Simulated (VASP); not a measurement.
OSZICAR of a VASP run on TiC:

**OSZICAR**
```
...
RMM:  10    -0.140426377855E+03   -0.14791E-04   -0.18449E-04   157   0.328E-02    0.265E-03
RMM:  11    -0.140426387865E+03   -0.10010E-04   -0.12503E-04   142   0.277E-02    0.310E-03
RMM:  12    -0.140426395214E+03   -0.73492E-05   -0.97377E-05   138   0.256E-02
     41 T=   615. E= -.13689671E+03 F= -.14042640E+03 E0= -.14042554E+03  EK= 0.11929E+01 SP= 0.23E+01 SK= 0.36E-04
       N       E                     dE             d eps       ncg     rms          rms(c)
DAV:   1    -0.140413150538E+03    0.13237E-01   -0.54771E-02   236   0.901E+00    0.196E-01
RMM:   2    -0.140417032120E+03   -0.38816E-02   -0.41890E-02   179   0.104E+00    0.981E-02
RMM:   3    -0.140417908565E+03   -0.87644E-03   -0.94879E-03   213   0.374E-01    0.587E-02
RMM:   4    -0.140418274182E+03   -0.36562E-03   -0.42427E-03   246   0.182E-01    0.597E-02
RMM:   5    -0.140418352144E+03   -0.77961E-04   -0.11969E-03   231   0.930E-02    0.403E-02
RMM:   6    -0.140418421877E+03   -0.69733E-04   -0.81963E-04   202   0.612E-02    0.310E-02
RMM:   7    -0.140418453371E+03   -0.31494E-04   -0.40227E-04   180   0.479E-02    0.124E-02
RMM:   8    -0.140418481290E+03   -0.27919E-04   -0.32795E-04   170   0.405E-02    0.434E-03
RMM:   9    -0.140418498322E+03   -0.17032E-04   -0.20990E-04   172   0.332E-02    0.372E-03
RMM:  10    -0.140418510088E+03   -0.11766E-04   -0.14902E-04   147   0.287E-02    0.218E-03
RMM:  11    -0.140418519279E+03   -0.91912E-05   -0.11631E-04   138   0.253E-02    0.188E-03
RMM:  12    -0.140418525448E+03   -0.61689E-05   -0.81771E-05   122   0.225E-02
     42 T=   612. E= -.13689717E+03 F= -.14041853E+03 E0= -.14041756E+03  EK= 0.11867E+01 SP= 0.23E+01 SK= 0.65E-03
       N       E                     dE             d eps       ncg     rms          rms(c)
DAV:   1    -0.140403577519E+03    0.14942E-01   -0.48952E-02   236   0.863E+00    0.198E-01
RMM:   2    -0.140407163408E+03   -0.35859E-02   -0.38827E-02   181   0.992E-01    0.945E-02
RMM:   3    -0.140407885066E+03   -0.72166E-03   -0.79853E-03   212   0.355E-01    0.561E-02
RMM:   4    -0.140408160042E+03   -0.27498E-03   -0.32135E-03   254   0.172E-01    0.580E-02
RMM:   5    -0.140408215028E+03   -0.54986E-04   -0.86661E-04   246   0.836E-02    0.409E-02
RMM:   6    -0.140408265954E+03   -0.50925E-04   -0.59966E-04   214   0.536E-02    0.299E-02
RMM:   7    -0.140408284742E+03   -0.18788E-04   -0.25005E-04   187   0.394E-02    0.129E-02
RMM:   8    -0.140408302508E+03   -0.17766E-04   -0.20985E-04   179   0.337E-02    0.406E-03
RMM:   9    -0.140408311386E+03   -0.88778E-05   -0.11513E-04   164   0.275E-02    0.327E-03
RMM:  10    -0.140408317460E+03   -0.60738E-05   -0.83269E-05   140   0.247E-02
     43 T=   611. E= -.13689757E+03 F= -.14040832E+03 E0= -.14040711E+03  EK= 0.11849E+01 SP= 0.23E+01 SK= 0.33E-02
       N       E                     dE             d eps       ncg     rms          rms(c)
DAV:   1    -0.140383503969E+03    0.24807E-01   -0.37115E-02   232   0.846E+00    0.174E-01
RMM:   2    -0.140386864623E+03   -0.33607E-02   -0.36236E-02   181   0.968E-01    0.721E-02
RMM:   3    -0.140387572839E+03   -0.70822E-03   -0.76013E-03   210   0.341E-01    0.499E-02
RMM:   4    -0.140387886648E+03   -0.31381E-03   -0.35305E-03   245   0.168E-01    0.511E-02
RMM:   5    -0.140387940132E+03   -0.53484E-04   -0.83004E-04   219   0.807E-02    0.395E-02
RMM:   6    -0.140387988019E+03   -0.47888E-04   -0.58513E-04   188   0.510E-02    0.269E-02
RMM:   7    -0.140388003228E+03   -0.15209E-04   -0.21799E-04   174   0.375E-02    0.988E-03
RMM:   8    -0.140388018994E+03   -0.15765E-04   -0.18165E-04   163   0.299E-02    0.393E-03
RMM:   9    -0.140388025030E+03   -0.60362E-05   -0.80770E-05   150   0.238E-02
     44 T=   608. E= -.13689796E+03 F= -.14038803E+03 E0= -.14038641E+03  EK= 0.11797E+01 SP= 0.23E+01 SK= 0.79E-02
       N       E                     dE             d eps       ncg     rms          rms(c)
DAV:   1    -0.140344870180E+03    0.43149E-01   -0.43999E-02   228   0.853E+00    0.149E-01
RMM:   2    -0.140348563268E+03   -0.36931E-02   -0.39543E-02   184   0.993E-01    0.582E-02
RMM:   3    -0.140349379399E+03   -0.81613E-03   -0.86835E-03   216   0.356E-01    0.442E-02
RMM:   4    -0.140349702390E+03   -0.32299E-03   -0.36579E-03   248   0.175E-01    0.424E-02
RMM:   5    -0.140349761592E+03   -0.59202E-04   -0.88326E-04   235   0.821E-02    0.312E-02
RMM:   6    -0.140349809676E+03   -0.48083E-04   -0.57741E-04   206   0.518E-02    0.214E-02
RMM:   7    -0.140349826198E+03   -0.16522E-04   -0.22574E-04   192   0.379E-02    0.949E-03
RMM:   8    -0.140349841188E+03   -0.14990E-04   -0.17407E-04   170   0.306E-02    0.284E-03
RMM:   9    -0.140349847046E+03   -0.58573E-05   -0.80028E-05   149   0.250E-02
     45 T=   600. E= -.13689809E+03 F= -.14034985E+03 E0= -.14034763E+03  EK= 0.11637E+01 SP= 0.23E+01 SK= 0.15E-01
       N       E                     dE             d eps       ncg     rms          rms(c)
DAV:   1    -0.140286518160E+03    0.63323E-01   -0.53458E-02   232   0.871E+00    0.138E-01
RMM:   2    -0.140290040695E+03   -0.35225E-02   -0.37938E-02   182   0.998E-01    0.553E-02
RMM:   3    -0.140290736584E+03   -0.69589E-03   -0.74791E-03   220   0.351E-01    0.446E-02
RMM:   4    -0.140290984687E+03   -0.24810E-03   -0.29579E-03   247   0.166E-01    0.428E-02
RMM:   5    -0.140291032720E+03   -0.48033E-04   -0.81085E-04   233   0.833E-02    0.313E-02
RMM:   6    -0.140291074083E+03   -0.41363E-04   -0.54145E-04   201   0.533E-02    0.209E-02
RMM:   7    -0.140291090466E+03   -0.16383E-04   -0.22428E-04   170   0.381E-02    0.113E-02
RMM:   8    -0.140291105521E+03   -0.15054E-04   -0.18475E-04   183   0.325E-02    0.307E-03
RMM:   9    -0.140291112402E+03   -0.68814E-05   -0.89698E-05   159   0.249E-02
     46 T=   585. E= -.13689767E+03 F= -.14029111E+03 E0= -.14028812E+03  EK= 0.11342E+01 SP= 0.22E+01 SK= 0.24E-01
       N       E                     dE             d eps       ncg     rms          rms(c)
DAV:   1    -0.140214166900E+03    0.76939E-01   -0.50567E-02   236   0.891E+00    0.160E-01
RMM:   2    -0.140217954992E+03   -0.37881E-02   -0.40775E-02   181   0.104E+00    0.602E-02
RMM:   3    -0.140218705359E+03   -0.75037E-03   -0.81039E-03   220   0.375E-01    0.481E-02
RMM:   4    -0.140218957908E+03   -0.25255E-03   -0.30348E-03   252   0.178E-01    0.496E-02
RMM:   5    -0.140219002422E+03   -0.44514E-04   -0.80765E-04   239   0.881E-02    0.357E-02
RMM:   6    -0.140219046450E+03   -0.44028E-04   -0.52978E-04   212   0.564E-02    0.260E-02
RMM:   7    -0.140219062651E+03   -0.16201E-04   -0.22674E-04   189   0.423E-02    0.102E-02
RMM:   8    -0.140219077265E+03   -0.14614E-04   -0.18331E-04   178   0.350E-02    0.289E-03
RMM:   9    -0.140219084587E+03   -0.73221E-05   -0.95929E-05   169   0.276E-02
     47 T=   567. E= -.13689658E+03 F= -.14021908E+03 E0= -.14021532E+03  EK= 0.10985E+01 SP= 0.22E+01 SK= 0.38E-01
       N       E                     dE             d eps       ncg     rms          rms(c)
DAV:   1    -0.140145499247E+03    0.73578E-01   -0.57696E-02   232   0.906E+00    0.168E-01
RMM:   2    -0.140149568333E+03   -0.40691E-02   -0.43993E-02   183   0.110E+00    0.805E-02
RMM:   3    -0.140150415763E+03   -0.84743E-03   -0.92617E-03   221   0.398E-01    0.511E-02
RMM:   4    -0.140150715570E+03   -0.29981E-03   -0.35740E-03   247   0.188E-01    0.539E-02
RMM:   5    -0.140150767097E+03   -0.51527E-04   -0.97313E-04   247   0.937E-02    0.371E-02
RMM:   6    -0.140150820965E+03   -0.53868E-04   -0.64486E-04   222   0.585E-02    0.264E-02
RMM:   7    -0.140150839158E+03   -0.18193E-04   -0.25241E-04   194   0.424E-02    0.118E-02
RMM:   8    -0.140150856323E+03   -0.17165E-04   -0.20974E-04   186   0.355E-02    0.283E-03
RMM:   9    -0.140150864577E+03   -0.82531E-05   -0.10587E-04   167   0.283E-02    0.268E-03
RMM:  10    -0.140150870175E+03   -0.55981E-05   -0.77524E-05   147   0.250E-02
     48 T=   554. E= -.13689530E+03 F= -.14015087E+03 E0= -.14014662E+03  EK= 0.10734E+01 SP= 0.21E+01 SK= 0.55E-01
       N       E                     dE             d eps       ncg     rms          rms(c)
DAV:   1    -0.140100782365E+03    0.50082E-01   -0.57319E-02   228   0.905E+00    0.171E-01
RMM:   2    -0.140104847917E+03   -0.40656E-02   -0.43805E-02   184   0.108E+00    0.703E-02
RMM:   3    -0.140105716426E+03   -0.86851E-03   -0.92589E-03   231   0.395E-01    0.480E-02
RMM:   4    -0.140106027324E+03   -0.31090E-03   -0.36469E-03   253   0.183E-01    0.520E-02
RMM:   5    -0.140106089741E+03   -0.62418E-04   -0.98700E-04   242   0.897E-02    0.379E-02
RMM:   6    -0.140106139297E+03   -0.49555E-04   -0.61924E-04   234   0.599E-02    0.250E-02
RMM:   7    -0.140106157731E+03   -0.18434E-04   -0.25000E-04   204   0.445E-02    0.109E-02
RMM:   8    -0.140106174654E+03   -0.16923E-04   -0.20410E-04   212   0.382E-02    0.279E-03
RMM:   9    -0.140106182707E+03   -0.80534E-05   -0.10219E-04   187   0.306E-02    0.230E-03
RMM:  10    -0.140106188414E+03   -0.57068E-05   -0.76509E-05   177   0.275E-02
     49 T=   556. E= -.13689429E+03 F= -.14010619E+03 E0= -.14010187E+03  EK= 0.10790E+01 SP= 0.21E+01 SK= 0.77E-01
       N       E                     dE             d eps       ncg     rms          rms(c)
DAV:   1    -0.140092266396E+03    0.13916E-01   -0.58969E-02   232   0.913E+00    0.158E-01
RMM:   2    -0.140096503630E+03   -0.42372E-02   -0.45294E-02   185   0.108E+00    0.673E-02
RMM:   3    -0.140097515421E+03   -0.10118E-02   -0.10793E-02   227   0.395E-01    0.480E-02
RMM:   4    -0.140097847562E+03   -0.33214E-03   -0.39136E-03   255   0.187E-01    0.499E-02
RMM:   5    -0.140097915840E+03   -0.68278E-04   -0.10949E-03   247   0.910E-02    0.362E-02
RMM:   6    -0.140097970901E+03   -0.55061E-04   -0.68523E-04   216   0.608E-02    0.242E-02
RMM:   7    -0.140097991556E+03   -0.20655E-04   -0.28234E-04   202   0.451E-02    0.101E-02
RMM:   8    -0.140098010452E+03   -0.18895E-04   -0.22517E-04   182   0.369E-02    0.239E-03
RMM:   9    -0.140098020556E+03   -0.10104E-04   -0.12630E-04   180   0.308E-02    0.233E-03
RMM:  10    -0.140098026682E+03   -0.61264E-05   -0.83882E-05   152   0.272E-02
     50 T=   583. E= -.13689407E+03 F= -.14009803E+03 E0= -.14009387E+03  EK= 0.11297E+01 SP= 0.20E+01 SK= 0.10E+00
```

### Question
Which electronic solver shows in the log?

### Answer
Each ionic step opens with blocked Davidson (DAV) and then goes on with RMM-DIIS (RMM). The INCAR had ALGO = Fast.

### Question
Can the final energy be trusted as converged?

### Answer
Only as far as the electronic loop goes, which met its threshold. This is molecular dynamics with the thermostat set to 800 K, so the last energy belongs to one snapshot of moving atoms, not to a relaxed crystal. The 16-atom cell was also run at the Γ point alone, which is too coarse a mesh for a trustworthy energy of metallic TiC. The settings were EDIFF = 1E-5, NELM = 100 (PBE GGA, plane waves, VASP's PBE PAW potentials (set 64)).

The cell is a 16-atom supercell, built from TiC (rock salt). Its lattice is the typed one, not relaxed at this level.
